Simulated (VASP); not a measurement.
Output of a VASP run:

File OSZICAR:
```
       N       E                     dE             d eps       ncg     rms          rms(c)
DAV:   1     0.479110116862E+03    0.47911E+03   -0.21570E+04  4500   0.166E+03
DAV:   2     0.142358017289E+02   -0.46487E+03   -0.45557E+03  4599   0.475E+02
DAV:   3    -0.448053497779E+02   -0.59041E+02   -0.57782E+02  6690   0.163E+02
DAV:   4    -0.471557877110E+02   -0.23504E+01   -0.23121E+01  5599   0.317E+01
DAV:   5    -0.472285786169E+02   -0.72791E-01   -0.72504E-01  6097   0.572E+00    0.450E+01
DAV:   6    -0.402425472079E+02    0.69860E+01   -0.54224E+01  6756   0.639E+01    0.222E+01
DAV:   7    -0.394114960447E+02    0.83105E+00   -0.72032E+00  6836   0.318E+01    0.138E+01
DAV:   8    -0.393349319765E+02    0.76564E-01   -0.74432E-01  7120   0.921E+00    0.123E+00
DAV:   9    -0.393320067153E+02    0.29253E-02   -0.30835E-02  5486   0.145E+00    0.543E-01
DAV:  10    -0.393298797560E+02    0.21270E-02   -0.83762E-03  6296   0.113E+00    0.151E-01
DAV:  11    -0.393299424144E+02   -0.62658E-04   -0.19268E-03  5268   0.309E-01    0.734E-02
DAV:  12    -0.393299820229E+02   -0.39609E-04   -0.12290E-04  5987   0.130E-01    0.309E-02
DAV:  13    -0.393299844444E+02   -0.24215E-05   -0.33500E-05  5519   0.409E-02    0.529E-03
DAV:  14    -0.393299853578E+02   -0.91334E-06   -0.29249E-06  5533   0.127E-02    0.239E-03
DAV:  15    -0.393299851972E+02    0.16058E-06   -0.33985E-07  4308   0.465E-03    0.118E-03
DAV:  16    -0.393299851767E+02    0.20473E-07   -0.46684E-08  3039   0.220E-03
   1 F= -.39329985E+02 E0= -.39329985E+02  d E =0.000000E+00
```

OUTCAR:
```
------------------------ aborting loop because EDIFF is reached ----------------------------------------
  FORCE on cell =-STRESS in cart. coord.  units (eV):
  Direction    XX          YY          ZZ          XY          YZ          ZX
  --------------------------------------------------------------------------------------
  Total        0.0216527      0.0216527     -0.0815914      0.0000000      0.0000000      0.0000000
  in kB        0.5173492      0.5173492     -1.9494645      0.0000000      0.0000000      0.0000000
  external PRESSURE =      -0.3049220 kB  Pullay stress =       0.0000000 kB
  volume of cell :       67.06
      direct lattice vectors                 reciprocal lattice vectors
     4.575995832  0.000000000  0.000000000     0.218531668  0.000000000  0.000000000
     0.000000000  4.575995832  0.000000000     0.000000000  0.218531668  0.000000000
     0.000000000  0.000000000  3.202346722     0.000000000  0.000000000  0.312270996
  FREE ENERGIE OF THE ION-ELECTRON SYSTEM (eV)
  ---------------------------------------------------
  free  energy   TOTEN  =       -39.3299851767 eV

  energy  without entropy=      -39.3299851767  energy(sigma->0) =      -39.32998518

 total charge

# of ion       s       p       d       tot
------------------------------------------
    1        0.597   0.764   6.817   8.178
    2        0.597   0.764   6.817   8.178
    3        1.559   3.432   0.000   4.991
    4        1.559   3.432   0.000   4.991
    5        1.559   3.432   0.000   4.991
    6        1.559   3.432   0.000   4.991
--------------------------------------------------
tot          7.431  15.257  13.633  36.322

 Electric field gradients after diagonalization (V/A^2)
 (convention: |V_zz| > |V_xx| > |V_yy|)
----------------------------------------------------------------------
 ion       V_xx      V_yy      V_zz     asymmetry (V_yy - V_xx)/ V_zz
----------------------------------------------------------------------
   1     169.698     7.106  -176.805       0.920
   2     169.698     7.106  -176.805       0.920
   3      61.867    41.584  -103.450       0.196
   4      61.867    41.584  -103.450       0.196
   5      61.867    41.584  -103.450       0.196
   6      61.867    41.584  -103.450       0.196
```
(Selected blocks of OUTCAR.)

POSCAR:
```
IrO2
1
    4.5759958317    -0.0000000000     0.0000000000
   -0.0000000000     4.5759958317     0.0000000000
    0.0000000000     0.0000000000     3.2023467215
Ir O
2 4
Direct
  0.0000000000   1.0000000000   0.0000000000
  0.5000000000   0.5000000000   0.5000000000
  0.3082094760   0.3082094760   0.0000000000
  0.8082094760   0.1917905240   0.5000000000
  0.1917905240   0.8082094760   0.5000000000
  0.6917905240   0.6917905240   0.0000000000
```

Question: Write an INCAR and KPOINTS that could have produced this output.

Answer: This is not unique; one that fits is the input of the run itself, RPBE GGA, plane waves, VASP's PBE PAW potentials (set 64).

### KPOINTS
```
Automatic mesh
0
Gamma
8 8 11
0 0 0
```

### INCAR
```
# general
SYSTEM  = IrO2
PREC    = Accurate
ENCUT   = 520
LREAL   = F
LASPH   = T

# electronic loop
EDIFF   = 1E-7
NELM    = 100
ALGO    = Normal
LMAXMIX = 6

# smearing
ISMEAR  = -5

# functional
GGA     = RP

# ions
ISIF    = 2

# output
LWAVE   = F
LCHARG  = T
LORBIT  = 11
NEDOS   = 601

# other
LEFG    = T
```

POTCAR, in this order: Ir O (PBE.64 set). Program: vasp_std.

For a metal the tetrahedron method with Blöchl corrections gives inexact stress and forces.

The compound is IrO2 in the rutile structure. It was relaxed first, which changed the volume by +5 %.
